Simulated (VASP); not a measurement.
# HPtBr3 (Pm-3m) in VASP: notebook

The runs below take HPtBr3 through single point, relaxation of cell and atoms, with PBE.

All numbers are computed with VASP 6.6.1; they aren't measurements. Logs are shortened: lines on timing, memory, paths and dates and some standing lists are left out, and cuts for length are marked.

## (1) The cell of the first run

It takes space group Pm-3m (No. 221, cubic). Conventional cell: a = 4.590 Å, b = 4.590 Å, c = 4.590 Å, α = 90.00°, β = 90.00°, γ = 90.00°. Around H (site symmetry m-3m) lie 6 Br at 2.30 Å. Around Pt (site symmetry m-3m) lie 12 Br at 3.25 Å. Br (site symmetry 4/mmm) is surrounded by 2 H at 2.30 Å.

The cell was built by a generator and needn't be a form met in nature.

## (2) Single point, PBE (species swapped into the NdCoO3 type (Pm-3m, No. 221))

INCAR

```
PREC = Accurate ; ENCUT = 520
EDIFF = 1E-7 ; ISMEAR = 0
SIGMA = 0.1 ; LREAL = F
LASPH = T ; NELM = 80
ALGO = Fast ; ISIF = 2
LWAVE = F ; LCHARG = F
GGA = PE ; NBANDS = 24
```

KPOINTS

```
Automatic mesh
0
Gamma
  8 8 8
```

POSCAR

```
HPtBr3
1.0
    4.5902946234      0.0000000000      0.0000000000
    0.0000000000      4.5902946234      0.0000000000
    0.0000000000      0.0000000000      4.5902946234
H Pt Br
1 1 3
Direct
    0.5000000000      0.5000000000      0.5000000000
    0.0000000000      0.0000000000      0.0000000000
    0.5000000000      0.5000000000      0.0000000000
    0.0000000000      0.5000000000      0.5000000000
    0.5000000000      0.0000000000      0.5000000000
```

Potentials or basis: VASP PAW PBE potentials, release 64 (H, Pt, Br).

Started as:

```bash
cat potpaw_PBE.64/H/POTCAR potpaw_PBE.64/Pt/POTCAR potpaw_PBE.64/Br/POTCAR > POTCAR
mpirun -np 1 vasp_std > vasp.out
```

OUTCAR:

```text
PREC = Accurate
   ENCUT = 520
   EDIFF = 1E-7
   ISMEAR = 0
   LREAL = F
   LASPH = T
   NELM = 80
   ISIF = 2
   GGA = PE

 ion  position               nearest neighbor table
   1  0.500  0.500  0.500-
   2  0.000  0.000  0.000-
   3  0.500  0.500  0.000-
   4  0.000  0.500  0.500-
   5  0.500  0.000  0.500-

  LATTYP: Found a simple cubic cell.
 ALAT       =     4.5902946234

  Lattice vectors:

 A1 = (   4.5902946234,   0.0000000000,   0.0000000000)
 A2 = (   0.0000000000,   4.5902946234,   0.0000000000)
 A3 = (   0.0000000000,   0.0000000000,   4.5902946234)

Analysis of symmetry for initial positions (statically):
=====================================================================
 Subroutine PRICEL returns:
 Original cell was already a primitive cell.

 Routine SETGRP: Setting up the symmetry group for a
 simple cubic supercell.

 Subroutine GETGRP returns: Found 48 space group operations
 (whereof 48 operations were pure point group operations)
 out of a pool of 48 trial point group operations.

The static configuration has the point symmetry O_h .

Analysis of symmetry for dynamics (positions and initial velocities):
=====================================================================
 Subroutine PRICEL returns:
 Original cell was already a primitive cell.

 Routine SETGRP: Setting up the symmetry group for a
 simple cubic supercell.

 Subroutine GETGRP returns: Found 48 space group operations
 (whereof 48 operations were pure point group operations)
 out of a pool of 48 trial point group operations.

The dynamic configuration has the point symmetry O_h .

 Subroutine INISYM returns: Found 48 space group operations
 (whereof 48 operations are pure point group operations),
 and found     1 'primitive' translations

----------------------------------------------------------------------------------------

                                     Primitive cell

  volume of cell :      96.7212

  direct lattice vectors                    reciprocal lattice vectors
     4.590294623  0.000000000  0.000000000     0.217850940  0.000000000  0.000000000
     0.000000000  4.590294623  0.000000000     0.000000000  0.217850940  0.000000000
[... 84 lines left out ...]
   ICHARG =      2    charge: 1-file 2-atom 10-const
   ISPIN  =      1    spin polarized calculation?
   LNONCOLLINEAR =      F non collinear calculations
   LSORBIT =      F    spin-orbit coupling
   LASPH  =      T    aspherical Exc in radial PAW
   ENCUT  =  520.0 eV  38.22 Ry    6.18 a.u.   8.53  8.53  8.53*2*pi/ulx,y,z
   NELM   =     80;   NELMIN=  2; NELMDL= -5     # of ELM steps
   EDIFF  = 0.1E-06   stopping-criterion for ELM
   LREAL  =      F    real-space projection
   EDIFFG = 0.1E-05   stopping-criterion for IOM
   NSW    =      0    number of steps for IOM
   IBRION =     -1    ionic relax: 0-MD 1-quasi-New 2-CG
   NFREE  =      0    steps in history (QN), initial steepest desc. (CG)
   ISIF   =      2    stress and relaxation
   ISYM   =      2    0-nonsym 1-usesym 2-fastsym
   POTIM  = 0.5000    time-step for ionic-motion
   TEBEG  =    0.0;   TEEND  =   0.0 temperature during run
   PSTRESS=    0.0 pullay stress
   NELECT =      32.0000    total number of electrons
   NUPDOWN=      -1.0000    fix difference up-down
   EMIN   =  10.00;   EMAX   =-10.00  energy-range for DOS
   EFERMI =   0.00;   METHOD = LEGACY
   ISMEAR =     0;   SIGMA  =   0.10  broadening in eV -4-tet -1-fermi 0-gaus
   EFERMI_NEDOS =   21; number of points for ismear=-14 and -15
   IALGO  =     68    algorithm
   IMIX   =      4    mixing-type and parameters
     AMIX     =   0.40;   BMIX     =  1.00
     AMIX_MAG =   1.60;   BMIX_MAG =  1.00
  volume/ion in A,a.u.               =      19.34       130.54
  Fermi-wavevector in a.u.,A,eV,Ry     =   1.132272  2.139685 17.443225  1.282041
  Thomas-Fermi vector in A             =   2.268973
   LORBIT       =      0    0 simple, 1 ext, 2 COOP (PROOUT), +10 PAW based schemes
   GGA     = PE    functional components
   LHFCALC =     F    Hartree Fock is set to
   AEXX    =    0.0000 exact exchange contribution
   IVDW    =     0    specifies the selected vdW correction
   LEPSILON=     F    determine dielectric tensor
   LRPA    =     F    only Hartree local field effects (RPA)
 non-spin polarized calculation
 RMM-DIIS sequential band-by-band and
 Gauss-broadening in eV      SIGMA  =   0.10
  energy-cutoff  :      520.00
  volume of cell :       96.72
 maximum number of plane-waves:      2624
 NGX is ok and might be reduce to    36
   NGX = 17   NGY = 17   NGZ = 17

 number of electron      32.0000003 magnetization

 Free energy of the ion-electron system (eV)
  ---------------------------------------------------
  ext. energy  EPLUGINS =         0.00000000
  ---------------------------------------------------
  free energy    TOTEN  =        -9.06826174 eV

  energy without entropy =       -9.02015410  energy(sigma->0) =       -9.04420792

 E-fermi :   3.5600     XC(G=0): -10.1693

 val. band max:        3.5538186640   @ k =   0.5000   0.3750   0.3750
 cond. band min:       3.5632991561   @ k =   0.3750   0.1250   0.0000
 fundamental gap:      0.0094804921
 Fermi energy:         3.5600037171

 k-point     1 :       0.0000    0.0000    0.0000
  band No.  band energies     occupation
      1     -12.3765      2.00000
      2     -10.3218      2.00000
      3     -10.3218      2.00000
      4      -1.0234      2.00000
      5      -1.0234      2.00000
      6      -1.0234      2.00000
[... 637 lines left out ...]
     23      12.7573      0.00000
     24      12.9750      0.00000

 [... further k-points ...]
[... 5 lines left out ...]
  --------------------------------------------------------------------------------------
  -------------------------------------------------------------------------------------
  Total       -0.0393110     -0.0393110     -0.0393110      0.0000000     -0.0000000      0.0000000
  in kB       -0.6511835     -0.6511835     -0.6511835      0.0000000     -0.0000000      0.0000000
  external PRESSURE =      -0.6511835 kB  Pullay stress =       0.0000000 kB

 VOLUME and BASIS-vectors are now :
 -----------------------------------------------------------------------------
  energy-cutoff  :      520.00
  volume of cell :       96.72
      direct lattice vectors                 reciprocal lattice vectors
     4.590294623  0.000000000  0.000000000     0.217850940  0.000000000  0.000000000
     0.000000000  4.590294623  0.000000000     0.000000000  0.217850940  0.000000000
     0.000000000  0.000000000  4.590294623     0.000000000  0.000000000  0.217850940

 POSITION                                       TOTAL-FORCE (eV/Angst)
 -----------------------------------------------------------------------------------
      2.29515      2.29515      2.29515         0.000000      0.000000      0.000000
      0.00000      0.00000      0.00000         0.000000      0.000000      0.000000
      2.29515      2.29515      0.00000         0.000000      0.000000      0.000000
      0.00000      2.29515      2.29515         0.000000      0.000000      0.000000
      2.29515      0.00000      2.29515         0.000000      0.000000      0.000000
 -----------------------------------------------------------------------------------
    total drift:                                0.000000      0.000000      0.000000

  FREE ENERGIE OF THE ION-ELECTRON SYSTEM (eV)
  ---------------------------------------------------
  free  energy   TOTEN  =        -9.0682617439 eV

  energy  without entropy=       -9.0201541027  energy(sigma->0) =       -9.04420792
```

stdout:

```text
POSCAR found type information on POSCAR H PtBr
 POSCAR found :  3 types and       5 ions
 scaLAPACK will be used
 LDA part: xc-table for (Slater+PW92), standard interpolation
 POSCAR, INCAR and KPOINTS ok, starting setup
 FFT: planning ... GRIDC
 FFT: planning ... GRID_SOFT
 FFT: planning ... GRID
 WAVECAR not read
 entering main loop
```

Run time: 44 s. Hardware: 1 thread of AMD EPYC 9R45 (Zen 5), shared host; peak memory 0.22 GiB.

Results:

```
Free energy            : -9.0683 eV
Pressure               : -0.1 GPa
Band gap on the k mesh : none (metal or under the smearing width)
```

Levels at points of the mesh, in eV from the Fermi level:
| k point | band 13 | band 14 | band 15 | band 16 | band 17 | band 18 | band 19 | band 20 |
| --- | --- | --- | --- | --- | --- | --- | --- | --- |
| (0.00, 0.00, 0.00) | -1.32 | -1.32 | -1.32 | -0.38 | -0.38 | -0.38 | 0.12 | 8.02 |
| (0.50, 0.00, 0.00) | -1.29 | -1.13 | 0.04 | 0.22 | 0.22 | 1.77 | 2.60 | 4.83 |
| (0.50, 0.50, 0.00) | -1.09 | -0.23 | -0.01 | -0.01 | 0.43 | 2.25 | 3.17 | 5.39 |
| (0.50, 0.50, 0.50) | -0.63 | -0.17 | -0.17 | -0.06 | -0.06 | -0.06 | 3.90 | 8.33 |

Spin-orbit coupling is left out, which matters for the levels of Pt.

(Part 1 of 2 ends here.)
